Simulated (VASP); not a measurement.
# Sr2Bi2IBrO4 (Amm2) in VASP: relaxation of cell and atoms with r2SCAN

Aim: the relaxation of cell and atoms of Sr2Bi2IBrO4 with r2SCAN.

All numbers are computed with VASP 6.6.1; they aren't measurements. Logs are shortened: lines on timing, memory, paths and dates and some standing lists are left out, and cuts for length are marked.

**1. The cell of the first run**

It takes space group Amm2 (No. 38, orthorhombic). The conventional cell has a = 5.771 Å, b = 5.896 Å, c = 13.742 Å, α = 90.00°, β = 90.00°, γ = 90.00°. Sr (site symmetry mm2) has 4 O at 2.49 Å within 3.3 Å. Sr (site symmetry mm2) has 4 O at 2.49 Å within 3.3 Å. Within 2.9 Å of Bi (site symmetry mm2) lie 4 O at 2.23 Å. Bi (site symmetry mm2) has 4 O at 2.23 Å within 2.9 Å. Within 4.7 Å of Br (site symmetry mm2) lie 5 Sr at 3.56 to 4.64 Å and 5 Bi at 3.78 to 4.51 Å and 8 O at 3.99 to 4.03 Å and 4 I at 4.13 Å. Within 4.7 Å of I (site symmetry mm2) lie 5 Sr at 3.56 to 4.64 Å and 5 Bi at 3.78 to 4.51 Å and 8 O at 3.99 to 4.03 Å and 4 Br at 4.13 Å. Within 2.9 Å of O (site symmetry 1) lie 2 Bi at 2.23 Å and 2 Sr at 2.49 Å and 3 O at 2.74 to 2.89 Å.

**2. Relaxation of cell and atoms, r2SCAN**

POSCAR

```
Sr2Bi2IBrO4
1.0
    2.9481829167     -6.8710137213      0.0000000000
    2.9481829167      6.8710137213      0.0000000000
    0.0000000000      0.0000000000      5.7707161246
Sr Bi Br I O
2 2 1 1 4
Direct
    0.9070780000      0.0929220000      0.7500000000
    0.0929220000      0.9070780000      0.2500000000
    0.5729070000      0.4270930000      0.7500000000
    0.4270930000      0.5729070000      0.2500000000
    0.2449020000      0.7550980000      0.7500000000
    0.7550980000      0.2449020000      0.2500000000
    0.2672730000      0.2672730000      0.0000000000
    0.2672730000      0.2672730000      0.5000000000
    0.7327270000      0.7327270000      0.5000000000
    0.7327270000      0.7327270000      0.0000000000
```

INCAR.step1

```
PREC     = Accurate       # precision mode
ENCUT    = 600            # plane-wave cutoff, eV
ISMEAR   = 0              # smearing method
SIGMA    = 0.03           # smearing width, eV
LREAL    = False          # projectors in reciprocal space
LASPH    = True           # aspherical terms in the spheres
NELM     = 80             # most SCF steps
GGA      = PE             # functional
ALGO     = Normal         # electronic algorithm
EDIFF    = 1E-4           # SCF threshold, eV
LWAVE    = True           # write WAVECAR
LCHARG   = False          # write CHGCAR
KPAR     = 4
```

INCAR.step2

```
PREC     = Accurate       # precision mode
ENCUT    = 600            # plane-wave cutoff, eV
EDIFF    = 1E-6           # SCF threshold, eV
ISMEAR   = 0              # smearing method
SIGMA    = 0.03           # smearing width, eV
LREAL    = False          # projectors in reciprocal space
LASPH    = True           # aspherical terms in the spheres
NELM     = 80             # most SCF steps
ALGO     = Normal         # electronic algorithm
ISIF     = 3              # what is computed and relaxed
LWAVE    = False          # write WAVECAR
LCHARG   = False          # write CHGCAR
METAGGA  = R2SCAN         # meta-GGA
LMIXTAU  = True         
IBRION   = 2              # ionic algorithm
NSW      = 80             # ionic steps
EDIFFG   = -0.02          # ionic threshold
ISTART   = 1            
KPAR     = 4
```

KPOINTS

```
Automatic mesh
0
Gamma
  4 4 4
```

Potentials or basis: VASP PAW PBE potentials, release 64 (Sr_sv, Bi_d, Br, I, O).

Command:

```sh
cat potpaw_PBE.64/Sr_sv/POTCAR potpaw_PBE.64/Bi_d/POTCAR potpaw_PBE.64/Br/POTCAR potpaw_PBE.64/I/POTCAR potpaw_PBE.64/O/POTCAR > POTCAR
cp INCAR.step1 INCAR
mpirun -np 4 vasp_std > vasp.out
cp INCAR.step2 INCAR
mpirun -np 4 vasp_std > vasp.out
```

OUTCAR:

```text
PREC = Accurate
   ENCUT = 600
   EDIFF = 1E-6
   ISMEAR = 0
   LREAL = False
   LASPH = True
   NELM = 80
   ISIF = 3
   METAGGA = R2SCAN
   IBRION = 2
   NSW = 80
   EDIFFG = -0.02
   ISTART = 1

 ion  position               nearest neighbor table
   1  0.907  0.093  0.750-   7 2.49   8 2.49   9 2.49  10 2.49   6 3.56   6 3.56   5 3.70   5 3.70
                             3 3.73   3 3.73   2 3.85   2 3.85   4 4.13   4 4.13   4 4.13   4 4.13
   2  0.093  0.907  0.250-   7 2.49   8 2.49   9 2.49  10 2.49   5 3.56   5 3.56   6 3.70   6 3.70
                             4 3.73   4 3.73   1 3.85   1 3.85   3 4.13   3 4.13   3 4.13   3 4.13
   3  0.573  0.427  0.750-   7 2.23   8 2.23   9 2.23  10 2.23   4 3.51   4 3.51   1 3.73   1 3.73
                             2 4.13   2 4.13   2 4.13   2 4.13
   4  0.427  0.573  0.250-   7 2.23   8 2.23   9 2.23  10 2.23   3 3.51   3 3.51   2 3.73   2 3.73
                             1 4.13   1 4.13   1 4.13   1 4.13
   5  0.245  0.755  0.750-   2 3.56   2 3.56   1 3.70   1 3.70
   6  0.755  0.245  0.250-   1 3.56   1 3.56   2 3.70   2 3.70
   7  0.267  0.267  0.000-   3 2.23   4 2.23   1 2.49   2 2.49
   8  0.267  0.267  0.500-   3 2.23   4 2.23   1 2.49   2 2.49
   9  0.733  0.733  0.500-   3 2.23   4 2.23   1 2.49   2 2.49
  10  0.733  0.733  0.000-   3 2.23   4 2.23   1 2.49   2 2.49

  LATTYP: Found a base centered orthorhombic cell.
 ALAT       =     5.8963658334
 B/A-ratio  =     2.3305927466
 C/A-ratio  =     0.9786903133

  Lattice vectors:

 A1 = (   2.9481829167,  -6.8710137213,   0.0000000000)
 A2 = (   2.9481829167,   6.8710137213,   0.0000000000)
 A3 = (   0.0000000000,   0.0000000000,   5.7707161246)

Analysis of symmetry for initial positions (statically):
=====================================================================
 Subroutine PRICEL returns:
 Original cell was already a primitive cell.

 Routine SETGRP: Setting up the symmetry group for a
 base centered orthorhombic supercell.

 Subroutine GETGRP returns: Found  4 space group operations
 (whereof  2 operations were pure point group operations)
 out of a pool of  8 trial point group operations.

The static configuration has the point symmetry C_1h.
 The point group associated with its full space group is C_2v.

Analysis of symmetry for dynamics (positions and initial velocities):
=====================================================================
 Subroutine PRICEL returns:
 Original cell was already a primitive cell.

 Routine SETGRP: Setting up the symmetry group for a
 base centered orthorhombic supercell.

 Subroutine GETGRP returns: Found  4 space group operations
 (whereof  2 operations were pure point group operations)
 out of a pool of  8 trial point group operations.

The dynamic configuration has the point symmetry C_1h.
 The point group associated with its full space group is C_2v.

 Subroutine INISYM returns: Found  4 space group operations
 (whereof  2 operations are pure point group operations),
 and found     1 'primitive' translations

----------------------------------------------------------------------------------------

                                     Primitive cell

  volume of cell :     233.7949

  direct lattice vectors                    reciprocal lattice vectors
     2.948182917 -6.871013721  0.000000000     0.169595990 -0.072769466  0.000000000
     2.948182917  6.871013721  0.000000000     0.169595990  0.072769466  0.000000000
     0.000000000  0.000000000  5.770716125     0.000000000  0.000000000  0.173288718

  length of vectors
     7.476804937  7.476804937  5.770716125     0.184548625  0.184548625  0.173288718

  position of ions in fractional coordinates (direct lattice)
     0.907078000  0.092922000  0.750000000
     0.092922000  0.907078000  0.250000000
     0.572907000  0.427093000  0.750000000
     0.427093000  0.572907000  0.250000000
     0.244902000  0.755098000  0.750000000
     0.755098000  0.244902000  0.250000000
     0.267273000  0.267273000  0.000000000
     0.267273000  0.267273000  0.500000000
     0.732727000  0.732727000  0.500000000
     0.732727000  0.732727000  0.000000000

  ion indices of the primitive-cell ions
   primitive index   ion index
                 1           1
                 2           2
                 3           3
                 4           4
                 5           5
                 6           6
                 7           7
                 8           8
                 9           9
                10          10

----------------------------------------------------------------------------------------

 KPOINTS: Automatic mesh

Automatic generation of k-mesh.
 Grid dimensions read from file:
 generate k-points for:    4    4    4

 Generating k-lattice:

  Cartesian coordinates                     Fractional coordinates (reciprocal lattice)
     0.042398997 -0.018192367  0.000000000     0.250000000  0.000000000  0.000000000
     0.042398997  0.018192367  0.000000000     0.000000000  0.250000000  0.000000000
     0.000000000  0.000000000  0.043322180     0.000000000  0.000000000  0.250000000

  Length of vectors
     0.046137156  0.046137156  0.043322180

  Shift w.r.t. Gamma in fractional coordinates (k-lattice)
     0.000000000  0.000000000  0.000000000

 Subroutine IBZKPT returns following result:
 ===========================================

 Found     21 irreducible k-points:

 Following reciprocal coordinates:
            Coordinates               Weight
  0.000000  0.000000  0.000000      1.000000
  0.250000 -0.000000  0.000000      4.000000
  0.500000 -0.000000  0.000000      2.000000
  0.250000  0.250000  0.000000      2.000000
  0.500000  0.250000  0.000000      4.000000
 -0.250000  0.250000  0.000000      2.000000
[... 13 lines left out ...]
 -0.250000  0.250000  0.500000      2.000000
  0.500000  0.500000  0.500000      1.000000
   k-points           NKPTS =     21   k-points in BZ     NKDIM =     21   number of bands    NBANDS=     52
   number of dos      NEDOS =    301   number of ions     NIONS =     10
   total plane-waves  NPLWV = 172800
   dimension x,y,z NGX =    60 NGY =   60 NGZ =   48
   dimension x,y,z NGXF=   120 NGYF=  120 NGZF=   96
   ions per type =               2   2   1   1   4
   NGX,Y,Z   is equivalent  to a cutoff of  13.34, 13.34, 13.83 a.u.
   NGXF,Y,Z  is equivalent  to a cutoff of  26.68, 26.68, 27.66 a.u.
 SYSTEM =  unknown system
   PREC   = accura    normal or accurate (medium, high low for compatibility)
   ISTART =      1    job   : 0-new  1-cont  2-samecut
   ICHARG =      0    charge: 1-file 2-atom 10-const
   ISPIN  =      1    spin polarized calculation?
   LNONCOLLINEAR =      F non collinear calculations
   LSORBIT =      F    spin-orbit coupling
   LASPH  =      T    aspherical Exc in radial PAW
   ENCUT  =  600.0 eV  44.10 Ry    6.64 a.u.  14.93 14.93 11.53*2*pi/ulx,y,z
   NELM   =     80;   NELMIN=  2; NELMDL=  0     # of ELM steps
   EDIFF  = 0.1E-05   stopping-criterion for ELM
   LREAL  =      F    real-space projection
   EDIFFG = -.2E-01   stopping-criterion for IOM
   NSW    =     80    number of steps for IOM
   IBRION =      2    ionic relax: 0-MD 1-quasi-New 2-CG
   NFREE  =      1    steps in history (QN), initial steepest desc. (CG)
   ISIF   =      3    stress and relaxation
   ISYM   =      2    0-nonsym 1-usesym 2-fastsym
   POTIM  = 0.5000    time-step for ionic-motion
   TEBEG  =    0.0;   TEEND  =   0.0 temperature during run
   PSTRESS=    0.0 pullay stress
   NELECT =      88.0000    total number of electrons
   NUPDOWN=      -1.0000    fix difference up-down
   EMIN   =  10.00;   EMAX   =-10.00  energy-range for DOS
   EFERMI =   0.00;   METHOD = LEGACY
   ISMEAR =     0;   SIGMA  =   0.03  broadening in eV -4-tet -1-fermi 0-gaus
   EFERMI_NEDOS =   21; number of points for ismear=-14 and -15
   IALGO  =     38    algorithm
   IMIX   =      4    mixing-type and parameters
     AMIX     =   0.40;   BMIX     =  1.00
     AMIX_MAG =   1.60;   BMIX_MAG =  1.00
  volume/ion in A,a.u.               =      23.38       157.77
  Fermi-wavevector in a.u.,A,eV,Ry     =   1.182018  2.233690 19.009603  1.397166
  Thomas-Fermi vector in A             =   2.318280
   LORBIT       =      0    0 simple, 1 ext, 2 COOP (PROOUT), +10 PAW based schemes
   METAGGA = R2SCAN    functional components
   LHFCALC =     F    Hartree Fock is set to
   AEXX    =    0.0000 exact exchange contribution
   IVDW    =     0    specifies the selected vdW correction
   LEPSILON=     F    determine dielectric tensor
   LRPA    =     F    only Hartree local field effects (RPA)
 conjugate gradient relaxation of ions
 non-spin polarized calculation
 Gauss-broadening in eV      SIGMA  =   0.03
  energy-cutoff  :      600.00
  volume of cell :      233.79
 maximum number of plane-waves:      7828
   NGX = 29   NGY = 29   NGZ = 23

--------------------------------------- Ionic step        1  -------------------------------------------

 number of electron      87.9999999 magnetization

 Free energy of the ion-electron system (eV)
  ---------------------------------------------------
  ext. energy  EPLUGINS =         0.00000000
  ---------------------------------------------------
  free energy    TOTEN  =      -229.66846007 eV

  energy without entropy =     -229.66846007  energy(sigma->0) =     -229.66846007

 E-fermi :   2.4836     XC(G=0):  -9.6421

 val. band max:        2.3321768124   @ k =   0.2500   0.2500   0.0000
 cond. band min:       5.8927035337   @ k =   0.5000   0.5000   0.0000
 fundamental gap:      3.5605267213
 Fermi energy:         2.4835804731

 k-point     1 :       0.0000    0.0000    0.0000
  band No.  band energies     occupation
      1     -31.7730      2.00000
      2     -31.7429      2.00000
      3     -20.1825      2.00000
      4     -20.1485      2.00000
      5     -20.0855      2.00000
      6     -19.9462      2.00000
[... 1269 lines left out ...]
  FREE ENERGIE OF THE ION-ELECTRON SYSTEM (eV)
  ---------------------------------------------------
  free  energy   TOTEN  =      -229.6942947772 eV

  energy  without entropy=     -229.6942947772  energy(sigma->0) =     -229.69429478

[... ionic steps 4 to 8 ...]

--------------------------------------- Ionic step        9  -------------------------------------------

 number of electron      88.0000009 magnetization

------------------------ aborting loop because EDIFF is reached ----------------------------------------

  FORCE on cell =-STRESS in cart. coord.  units (eV):
  Direction    XX          YY          ZZ          XY          YZ          ZX
  --------------------------------------------------------------------------------------
  -------------------------------------------------------------------------------------
  Total        0.0480361      0.0701561      0.2370843      0.0000000      0.0000000      0.0000000
  in kB        0.3433580      0.5014696      1.6946573      0.0000000      0.0000000      0.0000000
  external PRESSURE =       0.8464950 kB  Pullay stress =       0.0000000 kB
[... 73 lines left out ...]
  energy  without entropy=     -229.7295081469  energy(sigma->0) =     -229.72950815

--------------------------------------- Ionic step       11  -------------------------------------------

 number of electron      88.0000008 magnetization

 Free energy of the ion-electron system (eV)
  ---------------------------------------------------
  ext. energy  EPLUGINS =         0.00000000
  ---------------------------------------------------
  free energy    TOTEN  =      -229.72957505 eV

  energy without entropy =     -229.72957505  energy(sigma->0) =     -229.72957505

 E-fermi :   2.9676     XC(G=0):  -9.8683

 val. band max:        2.7620006921   @ k =   0.2500   0.2500   0.0000
 cond. band min:       6.2359239690   @ k =   0.5000   0.5000   0.0000
 fundamental gap:      3.4739232769
 Fermi energy:         2.9675911476

 k-point     1 :       0.0000    0.0000    0.0000
  band No.  band energies     occupation
      1     -31.3891      2.00000
      2     -31.3496      2.00000
      3     -19.7507      2.00000
      4     -19.7155      2.00000
      5     -19.6459      2.00000
      6     -19.4937      2.00000
[... 1181 lines left out ...]
  FREE ENERGIE OF THE ION-ELECTRON SYSTEM (eV)
  ---------------------------------------------------
  free  energy   TOTEN  =      -229.7295750520 eV

  energy  without entropy=     -229.7295750520  energy(sigma->0) =     -229.72957505

 reached required accuracy - stopping structural energy minimisation
```

It took 31 min on 4 MPI ranks of Intel Xeon 6975P-C (Granite Rapids), shared host; peak memory 0.73 GiB.

Results:

- Free energy: -229.7296 eV
- Relaxed volume: 22.43 Å³/atom
- Relaxed cell: a = 7.293 Å, b = 7.293 Å, c = 5.731 Å, α = 90.00°, β = 90.00°, γ = 132.61°
- Space group after relaxing (to 0.1 Å): Amm2 (No. 38)
- Energy gained by relaxing: 6.1 meV/atom
- Ionic steps: 11
- Pressure after relaxing: 0.0 GPa
- Largest force after relaxing: 0.020 eV/Å
- Band gap on the k mesh: 3.47 eV (least direct gap 3.90 eV)

Forces on the atoms (eV/Å):
```
Sr   0.000 -0.011  0.000
Sr   0.000  0.002  0.000
Bi   0.000 -0.020  0.000
Bi   0.000 -0.008  0.000
Br   0.000  0.019  0.000
I    0.000  0.009  0.000
O    0.001  0.002  0.004
O    0.001  0.002 -0.004
O   -0.001  0.002 -0.004
O   -0.001  0.002  0.004
```

The path:
| step | energy change (eV) | largest force (eV/Å) | pressure (GPa) | volume (Å³) |
| --- | --- | --- | --- | --- |
| 1 | 0.0000 | 0.3141 | -1.16 | 233.79 |
| 2 | -0.0254 | 0.4925 | 0.50 | 228.12 |
| 3 | -0.0258 | 0.4413 | 0.29 | 228.77 |
| 4 | -0.0491 | 0.1677 | 0.08 | 226.87 |
| 5 | -0.0531 | 0.1151 | -0.04 | 225.70 |
| 6 | -0.0583 | 0.0694 | -0.05 | 225.16 |
| 7 | -0.0601 | 0.0630 | -0.07 | 224.57 |
| 8 | -0.0608 | 0.0888 | 0.14 | 224.00 |
| 9 | -0.0609 | 0.0486 | 0.08 | 224.15 |
| 10 | -0.0610 | 0.0322 | -0.08 | 224.46 |
| 11 | -0.0611 | 0.0196 | -0.03 | 224.34 |

Final structure:
```yaml
crystal:
  lattice:
    - [2.93093, -6.67818, 0.00000]
    - [2.93093, 6.67818, 0.00000]
    - [0.00000, 0.00000, 5.73089]
  atoms:
    - { symbol: Sr, position: [0.90300, 0.09700, 0.75000] }
    - { symbol: Sr, position: [0.09834, 0.90166, 0.25000] }
    - { symbol: Bi, position: [0.57568, 0.42432, 0.75000] }
    - { symbol: Bi, position: [0.42446, 0.57554, 0.25000] }
    - { symbol: Br, position: [0.24343, 0.75657, 0.75000] }
    - { symbol: I, position: [0.75469, 0.24531, 0.25000] }
    - { symbol: O, position: [0.26887, 0.26866, 0.99992] }
    - { symbol: O, position: [0.26887, 0.26866, 0.50008] }
    - { symbol: O, position: [0.73134, 0.73113, 0.50008] }
    - { symbol: O, position: [0.73134, 0.73113, 0.99992] }
```

Caveat: the PAW data sets were made with another functional, which shifts forces and pressure a little; spin-orbit coupling is left out, which moves the levels of the heavy elements. A k mesh can miss the band edges.
